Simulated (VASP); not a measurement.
These are AM05 GGA, VASP's PBE PAW potentials (set 64) (plane waves; VASP) values and carry that method's errors.

VASP input:

KPOINTS:
```
Automatic mesh
0
Gamma
6 6 3
0 0 0
```

**POSCAR**
```
Mg3Sb2
1.0
  2.3280305717  -4.0322673943   0.0000000000
  2.3280305717   4.0322673943   0.0000000000
  0.0000000000   0.0000000000   7.3142427673
Mg Sb
3 2
Cartesian
  2.3280305717   4.0322673943   0.0000000000
  2.3280305717   1.3440918196   4.6317316907
  2.3280305717  -1.3440918196   2.6825110766
  2.3280305717   1.3440918196   1.6361642338
  2.3280305717  -1.3440918196   5.6780785335
```

INCAR:
```
GGA  =  AM
EDIFFG  =  -0.01   # ionic stop
LWAVE  =  .FALSE.
LCHARG  =  .FALSE.
NSW  =  30
ISIF  =  4
SYSTEM  =  Mg3Sb2
LMAXMIX  =  4
LASPH  =  .TRUE.
ISMEAR  =  0   # Gaussian
ALGO  =  Normal   # blocked Davidson
SIGMA  =  0.05   # width (eV)
LREAL  =  .FALSE.
PREC  =  Accurate
ENCUT  =  520   # plane-wave cut-off (eV)
IBRION  =  2   # conjugate gradients
NELM  =  100   # most electronic steps
EDIFF  =  1E-7   # SCF stop (eV)
```

POTCAR, in this order: Mg Sb (PBE.64 set). Program: vasp_std.

Output

OUTCAR:
```
 ion  position               nearest neighbor table
   1  0.000  0.000  0.000-   4 3.15   5 3.15   5 3.15   4 3.15   5 3.15   4 3.15
   2  0.333  0.667  0.633-   5 2.88   5 2.88   5 2.88   4 3.00   3 3.32   3 3.32   3 3.32
   3  0.667  0.333  0.367-   4 2.88   4 2.88   4 2.88   5 3.00   2 3.32   2 3.32   2 3.32
   4  0.333  0.667  0.224-   3 2.88   3 2.88   3 2.88   2 3.00   1 3.15   1 3.15   1 3.15
   5  0.667  0.333  0.776-   2 2.88   2 2.88   2 2.88   3 3.00   1 3.15   1 3.15   1 3.15
  LATTYP: Found a hexagonal cell.
 ALAT       =     4.6560612842
 C/A-ratio  =     1.5709077525
 Subroutine PRICEL returns:
 Original cell was already a primitive cell.
 Subroutine GETGRP returns: Found 12 space group operations
The static configuration has the point symmetry D_3d.
The dynamic configuration has the point symmetry D_3d.
 Subroutine INISYM returns: Found 12 space group operations
 Subroutine IBZKPT returns following result:
 Found     17 irreducible k-points:

 Following reciprocal coordinates:
            Coordinates               Weight
  0.000000  0.000000  0.000000      1.000000
  0.166667  0.000000  0.000000      6.000000
  0.333333  0.000000  0.000000      6.000000
  0.500000 -0.000000  0.000000      3.000000
  0.166667  0.166667  0.000000      6.000000
  0.333333  0.166667  0.000000     12.000000
  0.333333  0.333333  0.000000      2.000000
  0.000000  0.000000  0.333333      2.000000
  0.166667  0.000000  0.333333      6.000000
  0.000000  0.166667  0.333333      6.000000
  0.333333  0.000000  0.333333      6.000000
  0.000000  0.333333  0.333333      6.000000
  0.500000 -0.000000  0.333333      6.000000
  0.166667  0.166667  0.333333     12.000000
  0.333333  0.166667  0.333333     12.000000
 -0.166667  0.500000  0.333333     12.000000
  0.333333  0.333333  0.333333      4.000000
   k-points           NKPTS =     17   k-points in BZ     NKDIM =     17   number of bands    NBANDS=     12
   number of dos      NEDOS =    301   number of ions     NIONS =      5
   total plane-waves  NPLWV =  69984
...
```

**OSZICAR**
```
       N       E                     dE             d eps       ncg     rms          rms(c)
DAV:   1     0.499072397836E+02    0.49907E+02   -0.53057E+03   408   0.101E+03
DAV:   2    -0.113137167646E+02   -0.61221E+02   -0.56252E+02   476   0.139E+02
DAV:   3    -0.156220968907E+02   -0.43084E+01   -0.40130E+01   532   0.378E+01
DAV:   4    -0.157145726661E+02   -0.92476E-01   -0.92227E-01   504   0.585E+00
DAV:   5    -0.157160009714E+02   -0.14283E-02   -0.14282E-02   492   0.909E-01    0.401E+00
DAV:   6    -0.151610044757E+02    0.55500E+00   -0.75202E-01   472   0.395E+00    0.239E+00
DAV:   7    -0.150384443845E+02    0.12256E+00   -0.46831E-01   488   0.324E+00    0.983E-01
DAV:   8    -0.150363493873E+02    0.20950E-02   -0.22243E-02   456   0.966E-01    0.739E-02
DAV:   9    -0.150363931045E+02   -0.43717E-04   -0.84204E-04   496   0.210E-01    0.350E-02
DAV:  10    -0.150364996359E+02   -0.10653E-03   -0.16542E-04   436   0.812E-02    0.117E-02
DAV:  11    -0.150365392094E+02   -0.39573E-04   -0.58693E-05   448   0.454E-02    0.898E-03
DAV:  12    -0.150365411891E+02   -0.19798E-05   -0.92891E-06   476   0.177E-02    0.346E-03
DAV:  13    -0.150365425246E+02   -0.13354E-05   -0.21003E-06   448   0.876E-03    0.746E-04
DAV:  14    -0.150365426049E+02   -0.80356E-07   -0.32165E-07   480   0.331E-03
   1 F= -.15036543E+02 E0= -.15036414E+02  d E =-.150365E+02
       N       E                     dE             d eps       ncg     rms          rms(c)
DAV:   1    -0.150382144744E+02   -0.16719E-02   -0.27069E-02   432   0.104E+00    0.402E-02
DAV:   2    -0.150382509412E+02   -0.36467E-04   -0.11824E-03   488   0.206E-01    0.219E-02
DAV:   3    -0.150382157978E+02    0.35143E-04   -0.69995E-05   492   0.496E-02    0.690E-03
DAV:   4    -0.150382135629E+02    0.22349E-05   -0.11694E-05   496   0.194E-02    0.235E-03
DAV:   5    -0.150382136024E+02   -0.39445E-07   -0.57805E-07   496   0.489E-03
   2 F= -.15038214E+02 E0= -.15038123E+02  d E =-.167100E-02
       N       E                     dE             d eps       ncg     rms          rms(c)
DAV:   1    -0.150404383129E+02   -0.22247E-02   -0.24373E-01   424   0.311E+00    0.123E-01
DAV:   2    -0.150407406499E+02   -0.30234E-03   -0.10682E-02   488   0.618E-01    0.659E-02
DAV:   3    -0.150404135748E+02    0.32708E-03   -0.63809E-04   484   0.149E-01    0.214E-02
DAV:   4    -0.150403897316E+02    0.23843E-04   -0.11018E-04   492   0.593E-02    0.666E-03
DAV:   5    -0.150403896013E+02    0.13033E-06   -0.57521E-06   504   0.153E-02    0.375E-03
DAV:   6    -0.150403897152E+02   -0.11398E-06   -0.43461E-07   444   0.410E-03    0.163E-03
DAV:   7    -0.150403897543E+02   -0.39069E-07   -0.45590E-08   248   0.159E-03
   3 F= -.15040390E+02 E0= -.15040367E+02  d E =-.384715E-02
       N       E                     dE             d eps       ncg     rms          rms(c)
DAV:   1    -0.150405202612E+02   -0.13055E-03   -0.34250E-03   464   0.348E-01    0.247E-02
DAV:   2    -0.150404927774E+02    0.27484E-04   -0.18530E-04   456   0.861E-02    0.145E-02
DAV:   3    -0.150404757279E+02    0.17049E-04   -0.37624E-05   500   0.332E-02    0.363E-03
DAV:   4    -0.150404751056E+02    0.62235E-06   -0.47365E-06   444   0.131E-02    0.122E-03
DAV:   5    -0.150404750892E+02    0.16415E-07   -0.42835E-07   488   0.390E-03
   4 F= -.15040475E+02 E0= -.15040449E+02  d E =-.853348E-04
```

File OUTCAR:
```
------------------------ aborting loop because EDIFF is reached ----------------------------------------
  FORCE on cell =-STRESS in cart. coord.  units (eV):
  Direction    XX          YY          ZZ          XY          YZ          ZX
  --------------------------------------------------------------------------------------
  Total       -1.9582946     -1.9582947     -1.9779189      0.0000000      0.0000000      0.0000000
  in kB      -22.8481604    -22.8481619    -23.0771246      0.0000000      0.0000000      0.0000000
  external PRESSURE =     -22.9244823 kB  Pullay stress =       0.0000000 kB
  volume of cell :      137.32
      direct lattice vectors                 reciprocal lattice vectors
     2.322248852 -4.022253126 -0.000000000     0.215308536 -0.124308437 -0.000000000
     2.322248852  4.022253126  0.000000000     0.215308536  0.124308437 -0.000000000
     0.000000000 -0.000000000  7.350708816     0.000000000 -0.000000000  0.136041302
 POSITION                                       TOTAL-FORCE (eV/Angst)
 -----------------------------------------------------------------------------------
      0.00000     -0.00000     -0.00000         0.000000      0.000000      0.000000
      2.32225      1.34075      4.65447         0.000000      0.000000     -0.000113
      2.32225     -1.34075      2.69624         0.000000      0.000000      0.000113
      2.32225      1.34075      1.67043         0.000000     -0.000000      0.003438
      2.32225     -1.34075      5.68028        -0.000000      0.000000     -0.003438
 -----------------------------------------------------------------------------------
    total drift:                                0.000000      0.000000      0.000000
  FREE ENERGIE OF THE ION-ELECTRON SYSTEM (eV)
  ---------------------------------------------------
  free  energy   TOTEN  =       -15.0404750892 eV

  energy  without entropy=      -15.0404226197  energy(sigma->0) =      -15.04044885

 reached required accuracy - stopping structural energy minimisation
```
(Selected blocks of OUTCAR.)

### CONTCAR
```
Mg3Sb2
   1.00000000000000
     2.3222488521539590   -4.0222531262641068   -0.0000000000000000
     2.3222488521539590    4.0222531262641068    0.0000000000000000
     0.0000000000000000   -0.0000000000000000    7.3507088156419575
  Mg              Sb
     3     2
Direct
     0.0000000000000000    0.0000000000000000    0.0000000000000000
     0.3333330000000032    0.6666669999999968    0.6332003818951795
     0.6666669999999968    0.3333330000000032    0.3667996181048205
     0.3333330000000032    0.6666669999999968    0.2272468381639680
     0.6666669999999968    0.3333330000000032    0.7727531618360319
```

### OUTCAR
```
 val. band max:        4.0595192482   @ k =   0.0000   0.0000   0.0000

 cond. band min:       4.2394288038   @ k =   0.5000  -0.0000   0.3333


 Fermi energy:         4.1373938066

 k-point     1 :       0.0000    0.0000    0.0000
  band No.  band energies     occupation
      1      -6.0383      2.00000
      2      -4.8982      2.00000
      3      -0.6724      2.00000
      4       3.0087      2.00000
      5       3.0087      2.00000
      6       3.6788      2.00000
      7       3.6788      2.00000
      8       4.0595      1.97238
      9       4.8720      0.00000
     10       5.1421      0.00000
     11       7.0426      0.00000
     12       7.0426      0.00000

 k-point     2 :       0.1667    0.0000    0.0000
  band No.  band energies     occupation
      1      -5.8621      2.00000
      2      -4.8006      2.00000
      3      -0.4425      2.00000
      4       1.6529      2.00000
      5       2.3759      2.00000
      6       2.5816      2.00000
      7       3.6286      2.00000
      8       3.7969      2.00000
      9       5.6335      0.00000
     10       6.0243      0.00000
     11       6.8564      0.00000
     12       7.3523      0.00000

 k-point     3 :       0.3333    0.0000    0.0000
  band No.  band energies     occupation
      1      -5.4036      2.00000
      2      -4.6322      2.00000
      3       0.0519      2.00000
      4       0.3114      2.00000
      5       1.0011      2.00000
      6       2.0553      2.00000
      7       2.8605      2.00000
      8       3.3446      2.00000
      9       4.7327      0.00000
     10       6.0470      0.00000
     11       6.4661      0.00000
     12       7.0292      0.00000

 k-point     4 :       0.5000   -0.0000    0.0000
  band No.  band energies     occupation
      1      -5.0288      2.00000
      2      -4.6440      2.00000
      3      -0.4510      2.00000
      4       0.4111      2.00000
      5       0.9495      2.00000
      6       1.8563      2.00000
...
```

Unless said otherwise, spin-orbit coupling is left out, though it shifts the bands of the heavy elements here.

The compound is Mg3Sb2 in the a-la2o3 structure. This cell is one point of a volume scan, at 1.06 of the reference volume. Symmetry was kept, so distortions that lower it aren't found.
